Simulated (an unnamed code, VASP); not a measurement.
# SiH2C (H-SiC-H chair bilayer, AA): VASP beside the unnamed code

Aim: how closely do two programs agree when they are given the same cell, functional and k mesh? The structure shown is the end of the unnamed-code relaxation below.

Method: plane waves, with VASP 6.6.1 beside it; r2SCAN with D4, in the unnamed code.

## Step 1: Starting point

The cell holds 8 atoms: 4 H, 2 C and 2 Si. Its edges and angles: a = 3.099 Å, b = 3.099 Å, c = 48.027 Å, α = 90.0°, β = 90.0°, γ = 120.0°. Vacuum lies along c.

## Step 2: unnamed code: relaxation, r2SCAN with D4

The unnamed code runs on its default PAW (the set named soft_2) files.

This run makes the geometry at which the two programs are then compared.

Input file input.yaml:

```yaml
crystal:
  lattice:
    - [3.0855, 0.0, 0.0]
    - [-1.54275, 2.6721213834, 0.0]
    - [0.0, 0.0, 48.0266666687]
  atoms:
    - { symbol: H, position: [0.6666666667, 0.3333333333, 0.4112298723] }
    - { symbol: C, position: [0.6666666667, 0.3333333333, 0.4335091616] }
    - { symbol: Si, position: [0.3333333333, 0.6666666667, 0.4464880622] }
    - { symbol: H, position: [0.3333333333, 0.6666666667, 0.4760549694] }
    - { symbol: H, position: [0.6666666667, 0.3333333333, 0.5239450306] }
    - { symbol: C, position: [0.6666666667, 0.3333333333, 0.5462243198] }
    - { symbol: Si, position: [0.3333333333, 0.6666666667, 0.5592032204] }
    - { symbol: H, position: [0.3333333333, 0.6666666667, 0.5887701277] }
  periodic: [true, true, false]
kpoints:
  mp_grid: { grid: [12, 12, 1] }
hamiltonian:
  xc: r2scan
  dispersion: d4
scf:
  occupations: { method: fermi_dirac, width: 0.05 }
  convergence: { dr2_threshold: 1.0e-09 }
relax:
  f_tol: 0.004
  max_steps: 90
  cell: {}
output:
  write_potential: true
  write_density: true
  volumetric_format: npy
```

Started as:

```bash
dft run input.yaml --threads 4 --pin off --max-ram 6144MiB --backend cpu --events-out ev --progress --plain --runs-dir out
```

Numbers of over 12 decimals in the logs are rounded to 6 here.

Output:

```text
Warning: relax.cell: scf.convergence.dr2_threshold = 1e-9 eV is looser than the 2.33074849016e-10 eV advised for a relaxation that steers and ends on the stress (1e-10 eV for each atom of the cell: 8, times the square of relax.cell.stress_2d_tol = 0.05 N/m over 18.5 Å (the atoms' height at the walk's start and 5 Å past either face), 2.699e-2 GPa, over a crystal's default 0.05). What an SCF threshold leaves in a stress goes as its square root, and in the free energy as the threshold itself, and one threshold admits the most on a small cell: [figures from the program's tests cut] Set scf.convergence.dr2_threshold to 2.33074849016e-10 eV or tighter. [rest of the remark cut]
Engine: dft, x86_64-unknown-linux-gnu
Pseudopotentials: kind: paw
Pseudopotential: H, paw, valence charge 1, recommended cutoff 500 eV (meta_gga), H.paw
Pseudopotential: C, paw, valence charge 4, recommended cutoff 500 eV (meta_gga), C.paw
Pseudopotential: Si, paw, valence charge 4, recommended cutoff 500 eV (meta_gga), Si.paw
Functional definition: r2SCAN
  parameter k0 = 0.174
  parameter k1 = 0.065
  parameter a1 = 4.9479
  exchange = r2scan_x(k0 = k0, k1 = k1, a1 = a1)
  correlation = r2scan_c
Crystal: 8 atoms, lattice volume = 395.972 Å³
Basis set: ecut = 500 eV, 10111 PW (Γ), exchange–correlation on 96×96×1440 points (64 copies of the dense FFT grid, shifted against one another)
Bands: 18, of which v1, the nominal top of the filled ones, is band 10 counted from 1 (9 counted from 0)
Symmetry: 6 space group operations
Space group: P3m1 (ITA 156), of the structure as read, at distance tolerance 7.3e-5 Å
k-points: 19 of 144 (time reversal used)
Non-local potential: H, projectors of the file, l = 0: 2, l = 1: 1
Non-local potential: C, projectors of the file, l = 0: 2, l = 1: 2, l = 2: 1
Non-local potential: Si, projectors of the file, l = 0: 2, l = 1: 2, l = 2: 2
PAW form: soft (Blöchl's): semilocal exchange-correlation on the pseudo side does not see the compensation charge
PAW frozen core: C, regenerated for the run's functional (the file was generated under x = pbe(κ = 0.804, μ = 0.219515), c = pbe(β = 0.066725))
PAW frozen core: Si, regenerated for the run's functional (the file was generated under x = pbe(κ = 0.804, μ = 0.219515), c = pbe(β = 0.066725))
PAW one-centre angular grid: H, 302 points (default); XC on 160 Gauss nodes
PAW one-centre angular grid: C, 302 points (default); XC on 239 of its mesh's 2573 points in the sphere
PAW one-centre angular grid: Si, 302 points (default); XC on 160 Gauss nodes
Initial density: superposition of atomic densities (neutral atoms: chi_scale 0, normalization atom), corrected by the library's trained network
Initial wavefunctions: pseudopotential atomic-orbital guess
Functional: x = r2scan, c = r2scan; τ floored in thin density (d = 2e-4 eV/Å³)
SCF iter   1: F=—  HF=-1846.743205 eV  |F-HF|=—  |Δ(HF+E_count)|=         —  Δρ=2.55e-3  dr2=4.78e-2  dr2_τ=4.59e-1  ethr=1.77e-3  ⟨swp⟩=13.1  Hψ=3510  notcnv=0  defer=8
preconditioner: auto → Resta (q_TF=auto, 1.659 Å⁻¹)  ε∞=1.4  [insulator: Δε(μ)=3.482 eV  Ē_g=12.519 eV  σ=0.050 eV  W_gap=1.00  n_scr=24 (ndim 8)  ℏωp=8.3 eV  f_vac=0.759  D(μ)=0.00/eV (n_scr^D=0)  ε∞_Penn≈1.4  vacuum switching on, ρ_ref=1.1e-2 e/Å³]
SCF iter   2: F=—  HF=-1846.692769 eV  |F-HF|=—  |Δ(HF+E_count)|=   5.04e-2  Δρ=1.50e-3  dr2=1.00e-2  dr2_τ=2.34e-4  ethr=2.39e-4  ⟨swp⟩=4.5  Hψ=950  notcnv=0  defer=60
SCF iter   3: F=—  HF=-1846.694155 eV  |F-HF|=—  |Δ(HF+E_count)|=   1.39e-3  Δρ=4.80e-4  dr2=2.83e-3  dr2_τ=7.06e-5  ethr=5.00e-5  ⟨swp⟩=5.6  Hψ=849  notcnv=0  defer=58
SCF iter   4: F=—  HF=-1846.694044 eV  |F-HF|=—  |Δ(HF+E_count)|=   1.11e-4  Δρ=1.60e-4  dr2=2.57e-4  dr2_τ=5.07e-6  ethr=1.42e-5  ⟨swp⟩=3.9  Hψ=756  notcnv=0  defer=48
SCF iter   5: F=—  HF=-1846.694082 eV  |F-HF|=—  |Δ(HF+E_count)|=   3.82e-5  Δρ=5.08e-5  dr2=1.13e-5  dr2_τ=5.30e-7  ethr=1.29e-6  ⟨swp⟩=3.1  Hψ=605  notcnv=0  defer=48
SCF iter   6: F=—  HF=-1846.694102 eV  |F-HF|=—  |Δ(HF+E_count)|=   1.98e-5  Δρ=1.57e-5  dr2=1.07e-6  dr2_τ=1.46e-7  ethr=5.67e-8  ⟨swp⟩=2.5  Hψ=545  notcnv=0  defer=48
SCF iter   7: F=—  HF=-1846.694076 eV  |F-HF|=—  |Δ(HF+E_count)|=   2.58e-5  Δρ=3.68e-6  dr2=5.53e-8  dr2_τ=4.22e-9  ethr=5.37e-9  ⟨swp⟩=2.8  Hψ=591  notcnv=0  defer=48
[...]
eigensolver tolerance schedule: the retry pair's looser diagonalisation over-reported the residual by 3304.82 of it (diagonalisation noise at 17.69 of the residual, at the tolerance the schedule requests for it); recorded, not acted on — ethr = c·dr2/N_el stays at c = 1.0e-1
preconditioner: auto → Resta (q_TF=auto, 1.656 Å⁻¹)  ε∞=1.5  [insulator: Δε(μ)=2.623 eV  Ē_g=12.138 eV  σ=0.050 eV  W_gap=1.00  n_scr=24 (ndim 8)  ℏωp=8.3 eV  f_vac=0.776  D(μ)=0.00/eV (n_scr^D=0)  ε∞_Penn≈1.5  vacuum switching on, ρ_ref=1.1e-2 e/Å³]
SCF iter   2: F=—  HF=-1846.867235 eV  |F-HF|=—  |Δ(HF+E_count)|=   3.27e-6  Δρ=1.15e-5  dr2=3.36e-8  dr2_τ=5.33e-7  ethr=2.68e-10  ⟨swp⟩=5.6  Hψ=1247  notcnv=0
SCF iter   3: F=—  HF=-1846.867305 eV  |F-HF|=—  |Δ(HF+E_count)|=   7.00e-5  Δρ=5.05e-6  dr2=9.12e-9  dr2_τ=3.43e-8  ethr=1.68e-10  ⟨swp⟩=4.3  Hψ=890  notcnv=0
SCF iter   4: F=—  HF=-1846.867344 eV  |F-HF|=—  |Δ(HF+E_count)|=   3.98e-5  Δρ=1.13e-6  dr2=3.03e-9  dr2_τ=1.14e-9  ethr=4.56e-11  ⟨swp⟩=4.2  Hψ=937  notcnv=0
SCF iter   5: F=—  HF=-1846.867349 eV  |F-HF|=—  |Δ(HF+E_count)|=   4.24e-6  Δρ=3.86e-7  dr2=1.42e-9  dr2_τ=9.89e-11  ethr=1.52e-11  ⟨swp⟩=3.9  Hψ=813  notcnv=0
iter 6 met the thresholds in force, and the SCF goes on: an eigenvalue changes by 4.57 meV, over its tolerance of 1.08 meV (output.eigenvalues, Limitations)
SCF iter   6: F=-1846.867349 eV  HF=-1846.867349 eV  |F-HF|=1.07e-8  |Δ(HF+E_count)|=   3.02e-7  Δρ=1.52e-7  dr2=1.55e-10  dr2_τ=1.43e-11  ethr=5.00e-12  ⟨swp⟩=20.8  Hψ=3588  notcnv=0
iter 7 met the thresholds in force, and the SCF goes on: an eigenvalue changes by 5.98 meV, over its tolerance of 1.04 meV (output.eigenvalues, Limitations)
SCF iter   7: F=-1846.867349 eV  HF=-1846.867349 eV  |F-HF|=6.33e-10  |Δ(HF+E_count)|=   1.02e-8  Δρ=2.88e-8  dr2=1.64e-11  dr2_τ=2.26e-13  ethr=1.00e-12  ⟨swp⟩=10.0  Hψ=2441  notcnv=0
Mixer restart at iter 7: flushing history
SCF iter   8: F=-1846.867349 eV  HF=-1846.867349 eV  |F-HF|=3.55e-11  |Δ(HF+E_count)|=  6.71e-10  Δρ=5.32e-8  dr2=7.73e-11  dr2_τ=3.00e-13  ethr=1.00e-12  ⟨swp⟩=10.3  Hψ=2370  notcnv=0
SCF 7 converged in 8 iterations: F = -1846.867349 eV  dr2 = 7.73e-11
relax step   7: F+E_penalty+E_count = -1846.86734889 eV  Δ(F+E_penalty+E_count) = -1.650e-4 eV  max|allowed force component| = 2.986e-4 eV/Å  Δτ_max = 0.0000 Å  P = -0.000 N/m  Ω = 399.373 Å³  fix = [c, alpha, beta]  reactions: c -0.000 N/m  stress off target by 3.84e-4 N/m on what of the cell is left free  SCF on the basis re-selected at this cell (its energy is not comparable with the rows above)  (8 SCF iters)
basis re-selected at this cell: Δ(F+E_penalty+E_count) = -1.650e-4 eV, ΔP = -0.001 N/m vs the last step (what re-selecting the basis moved, of the pressure what is left beyond the Pulay correction that the steps carried, after the strain that the cell walked since its last selection, with what the two solves' SCF thresholds leave and, on support functions, any second-order correction that the steps lacked; it is no m [...]
WARN: The output density's exchange-correlation potential varies sharply where the density is thin. Do not read a vacuum level from v_tot or v_xc, or from such a field of the output density. On a cell that repeats whose density bears no net charge and no dipole along the vacuum's axis use v_es (v_loc + v_h of the components); under efield.dipole_correction with no amplitude use v_es + v_field, which holds any externa [...]
SCF converged after 8 iterations
an eigenvalue changed by more than its tolerance at an iteration that met the thresholds in force, so the SCF went on 2 times, its first undamped step at iteration 7: the last check found none over its tolerance
Free energy (F): -1846.867349 eV
Harris-Foulkes:  -1846.867349 eV  (|F-HF|=3.55e-11)
Internal energy: -1846.867349 eV  (E = F + TS)
E sigma→0 (E₀):  -1846.867349 eV
Fermi energy:    -3.373232 eV
--- Per-component energies (eV) ---
  E_band       = -221.922681
  E_kinetic    = 324.245659
  E_local      = -39668.951194  (includes V_loc(G=0)·N_el)
  E_nonlocal   = 108.596750
  E_hartree    = 19653.930257
  E_xc         = -237.302980
  E_vxc        = -286.339355  (∫ρ·V_xc dr)
  E_paw        = -1243.122897  (= ΣΔE_a)
  E_vpaw       = -21.519330  (= ΣTr[D̂ρ^β])
  E_aug_tail   = -0.001821  (compensation charges beyond the density's cutoff)
  E_vtau       = 14.186486  (kinetic-family band-sum trace: ∫τ·v_τ [+ j·A + Jᵃ·Aᵃ] dr)
  E_ewald      = 19216.256704
  E_disp       = -0.315414  (pairwise vdW)
  E_core_change = -0.202413  (= ΣΔE_core)
  E_smearing   = -0.000000  (= −TS)
  E_closure    = 0.000000  (closes the sum)
  Σ components = -1846.867349   (vs F -1846.867349, Δ=0.00e0)
--- Forces (eV/Å), atoms counted from 1 ---
  atom   1  H     -0.00000000    -0.00000000     0.00002129
  atom   2  C      0.00000000     0.00000000    -0.00002248
  atom   3  Si     0.00000000    -0.00000000     0.00025331
  atom   4  H      0.00000000     0.00000000    -0.00025641
  atom   5  H     -0.00000000    -0.00000000    -0.00000602
  atom   6  C     -0.00000000     0.00000000     0.00002309
  atom   7  Si     0.00000000    -0.00000000     0.00030240
  atom   8  H      0.00000000     0.00000000    -0.00028490
  max |Σ_I F_I| component: 3.03e-5 eV/Å
--- 2D stress c σ (N/m, compression-positive) ---
       -0.000384      -0.000000      -0.000000
       -0.000000      -0.000384       0.000000
       -0.000000       0.000000      -0.000000
  P = ½ c Tr σ = -0.0004 N/m
--- Band table (eV; the first three rows and the last of 19) ---
  k-point 0: bands = [... 6 lower, -6.4797, -6.4797, -4.6843, -4.6843, -2.0732 (-2.0737°), -1.5994, -1.0286, -0.2144, ... 4 higher]
  k-point 1: bands = [... 6 lower, -6.9953, -6.6326, -5.2595, -4.8373, -1.9427 (-1.9430°), -1.4570, -0.8882, -0.0756, ... 4 higher]
  k-point 2: bands = [... 6 lower, -7.0272, -7.0092, -6.4971, -5.2140, -1.5691 (-1.5692°), -1.0327, -0.4766, 0.2003, ... 4 higher]
  k-point 18: bands = [... 6 lower, -9.4095, -8.8255, -8.7867, -6.9413, -0.8295, 1.0775, 1.0802, 1.3008, ... 4 higher]
  ° read free of the cell's end (the report's vacuum.weakly_bound_levels)
--- Relaxed structure (6 steps of the walk, 6 accepted, 1 SCFs on fresh bases) ---
  F+E_penalty+E_count = -1846.86734889 eV   max|allowed force component| = 2.986e-4 eV/Å   (the final SCF, on the basis selected at the relaxed cell)
  cell:  # Å, volume = 399.3732 Å³
    - [3.098724, 0.0, 0]
    - [-1.549362, 2.683574, 0]
    - [0, 0, 48.0266666687]
  atoms:
    - { symbol: H, position: [0.666667, 0.333333, 0.415961] }
    - { symbol: C, position: [0.666667, 0.333333, 0.438887] }
    - { symbol: Si, position: [0.333333, 0.666667, 0.450776] }
    - { symbol: H, position: [0.333333, 0.666667, 0.481729] }
    - { symbol: H, position: [0.666667, 0.333333, 0.518667] }
    - { symbol: C, position: [0.666667, 0.333333, 0.541573] }
    - { symbol: Si, position: [0.333333, 0.666667, 0.553434] }
    - { symbol: H, position: [0.333333, 0.666667, 0.584397] }
```

Run time: 45 s. Hardware: 4 threads of Intel Xeon Platinum 8488C (Sapphire Rapids), shared host; peak memory 1.4 GiB.

(Continued in part 2 of 2.)

[Lines on the potential files, build, host, timing and source positions are cut from VASP's logs without a mark.]

[Logs are printed without paths, hosts, clocks, repeated set-up lines and the standing remarks that a program may print on its own settings, such as how far it seeks lower states.]

[Hosts, paths, dates, database ids (printed as entryN), source tags and the programs' standing remarks are cut or masked in the printed files.]

[VASP runs that did not converge can be left out without a line of their own.]
